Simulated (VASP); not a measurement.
# In₄GeSb₂Te: molecular dynamics with a thermostat

In₄GeSb₂Te, I-42m (no. 121), 16 atoms in the cell. PBE, molecular dynamics; PAW potentials Te, Sb, In, Ge (PBE set).

Ensemble: Nose-Hoover chain; Target temperature (K): 1600.

## Input

INCAR:
```
GGA = PE
PREC = Normal
ENCUT = 200
EDIFF = 1E-6
NELMIN = 4
NELM = 60
ALGO = Normal
LREAL = Auto
LASPH = True
ISMEAR = 0
SIGMA = 0.05
ISYM = 0
LWAVE = False
LCHARG = False
IBRION = 0
NSW = 60
POTIM = 3.0
TEBEG = 1600
ISIF = 2
RANDOM_SEED = 598454 0 0
MDALGO = 4
NHC_NCHAINS = 3
NHC_PERIOD = 30
KPAR = 2
```

KPOINTS:
```
k-points
0
Monkhorst-Pack
  2 2 1
```

POSCAR:
```
In4GeSb2Te
1.0
    6.5634490000      0.0000000000      0.0000000000
    0.0000000000      6.5634490000      0.0000000000
    0.0000000000      0.0000000000     13.1144800000
Te Sb In Ge
2 4 8 2
Direct
    0.0000000000      0.0000000000      0.0000000000
    0.5000000000      0.5000000000      0.5000000000
    0.0000000000      0.5000000000      0.2500000000
    0.5000000000      0.0000000000      0.2500000000
    0.5000000000      0.0000000000      0.7500000000
    0.0000000000      0.5000000000      0.7500000000
    0.2289185000      0.7710815000      0.3774095000
    0.2710815000      0.2710815000      0.1225905000
    0.7710815000      0.2289185000      0.3774095000
    0.7289185000      0.7289185000      0.1225905000
    0.7289185000      0.2710815000      0.8774095000
    0.7710815000      0.7710815000      0.6225905000
    0.2710815000      0.7289185000      0.8774095000
    0.2289185000      0.2289185000      0.6225905000
    0.5000000000      0.5000000000      0.0000000000
    0.0000000000      0.0000000000      0.5000000000
```

Commands:
```
cat potpaw_PBE.64/Te/POTCAR potpaw_PBE.64/Sb/POTCAR potpaw_PBE.64/In/POTCAR potpaw_PBE.64/Ge/POTCAR > POTCAR
mpirun -np 2 vasp_std > vasp.out
```

## Result

- Mean temperature (K): 1025
- Spread of the conserved energy (meV/atom): 0.41
- Rise of the mean potential energy above the start (meV/atom): 109.8
- Electronic steps per ionic step after the first: 4.1

Course of the run:

| Time (fs) | Temperature (K) | Potential energy less the first (meV/atom) | Conserved energy less the first (meV/atom) |
|---|---|---|---|
| 3 | 1600 | 0.0 | 0.00 |
| 18 | 1371 | 27.8 | 0.05 |
| 30 | 989 | 75.2 | 0.18 |
| 45 | 638 | 120.4 | 0.24 |
| 57 | 602 | 128.3 | 0.21 |
| 72 | 773 | 115.2 | 0.17 |
| 84 | 997 | 98.4 | 0.17 |
| 99 | 1268 | 82.8 | 0.16 |
| 111 | 1357 | 85.7 | 0.18 |
| 126 | 1235 | 113.7 | 0.28 |
| 138 | 1044 | 144.1 | 0.34 |
| 153 | 876 | 171.6 | 0.37 |
| 165 | 844 | 181.0 | 0.40 |
| 180 | 927 | 178.7 | 0.41 |

REPORT:
```
MDALGO =   4
           NHC_NCHAINS =   3
            NHC_PERIOD =    30
            NHC_NRESPA =    1
                NHC_NS =  1
               SCALING =       0
                 CNEXP =     9.000   14.000
           RANDOM_SEED =            598454                0                0

   original number of atomic DOF:         45
   number of independent constraints:      0
   number of active DOF:                  45

========================================
         MD step No.       1
========================================

  Atomic velocities initialized by STEP_tb

  >Nose-Hoover_chains
                       xs       vs(fs^-1)
   nhc_s>  -0.32528525E-07  -0.43366851E-07
   nhc_s>  -0.13889371E-03  -0.18519805E-03
   nhc_s>  -0.13888889E-03  -0.18515946E-03

  >Energies
                    E_tot             E_pot             E_kin               EPS                ES
   e_b>   -0.51508499E+02   -0.54610032E+02    0.31015325E+01    0.38296879E-04   -0.38501981E-04

  >Temperature
               T_sim     T_inst
   tmprt>   1600.000   1599.625

           RANDOM_SEED =            598454               96                0

[... steps left out ...]

========================================
         MD step No.      60
========================================

  >Nose-Hoover_chains
                       xs       vs(fs^-1)
   nhc_s>  -0.40331126E+00  -0.25867403E-02
   nhc_s>   0.18611219E+01   0.13403100E-01
   nhc_s>   0.48803247E+00   0.25454895E-01

  >Energies
                    E_tot             E_pot             E_kin               EPS                ES
   e_b>   -0.51501977E+02   -0.51751260E+02    0.17974649E+01    0.63027347E+00   -0.21784547E+01

  >Temperature
               T_sim     T_inst
   tmprt>   1600.000    927.048

           RANDOM_SEED =            598454               96                0
```

OSZICAR:
```
N       E                     dE             d eps       ncg     rms          rms(c)
DAV:   1     0.157700848853E+03    0.15770E+03   -0.11859E+04   164   0.549E+02
DAV:   2    -0.411648989673E+02   -0.19887E+03   -0.19079E+03   215   0.122E+02
DAV:   3    -0.555643795403E+02   -0.14399E+02   -0.14258E+02   200   0.358E+01
DAV:   4    -0.559115169389E+02   -0.34714E+00   -0.34538E+00   232   0.627E+00
DAV:   5    -0.559160671591E+02   -0.45502E-02   -0.45429E-02   199   0.714E-01    0.118E+01
DAV:   6    -0.548103849955E+02    0.11057E+01   -0.15974E+00   190   0.367E+00    0.737E+00
DAV:   7    -0.546344950654E+02    0.17589E+00   -0.18773E+00   207   0.358E+00    0.135E+00
DAV:   8    -0.546032288787E+02    0.31266E-01   -0.27626E-01   191   0.163E+00    0.102E+00
DAV:   9    -0.546083488549E+02   -0.51200E-02   -0.29289E-02   198   0.583E-01    0.291E-01
DAV:  10    -0.546094092899E+02   -0.10604E-02   -0.63096E-03   208   0.215E-01    0.121E-01
DAV:  11    -0.546096894891E+02   -0.28020E-03   -0.65581E-04   200   0.902E-02    0.748E-02
DAV:  12    -0.546100111351E+02   -0.32165E-03   -0.85185E-04   208   0.946E-02    0.510E-02
[... left out ...]
     58 T=   878. E= -.51489207E+02 F= -.51709133E+02 E0= -.51709133E+02  EK= 0.17150E+01 SP= -.21E+01 SK= 0.62E+00
     59 T=   900. E= -.51488602E+02 F= -.51726296E+02 E0= -.51726296E+02  EK= 0.17587E+01 SP= -.21E+01 SK= 0.63E+00
[... last step whole ...]
       N       E                     dE             d eps       ncg     rms          rms(c)
DAV:   1    -0.517512611205E+02   -0.24965E-01   -0.10484E-06   109   0.916E-01    0.429E-03
DAV:   2    -0.517512605302E+02    0.59029E-06   -0.31303E-05   183   0.174E-02    0.400E-03
DAV:   3    -0.517512604821E+02    0.48100E-07   -0.54410E-07   128   0.280E-03    0.323E-03
DAV:   4    -0.517512604374E+02    0.44693E-07   -0.24319E-07    85   0.170E-03
     60 T=   927. E= -.51487903E+02 F= -.51751260E+02 E0= -.51751260E+02  EK= 0.18115E+01 SP= -.22E+01 SK= 0.63E+00
```

Limits: 180 fs of 16 atoms are too short for converged averages.

VASP 6.6.1 took 196 s on 2 cores (Intel Xeon 6975P-C (Granite Rapids)), a shared host.
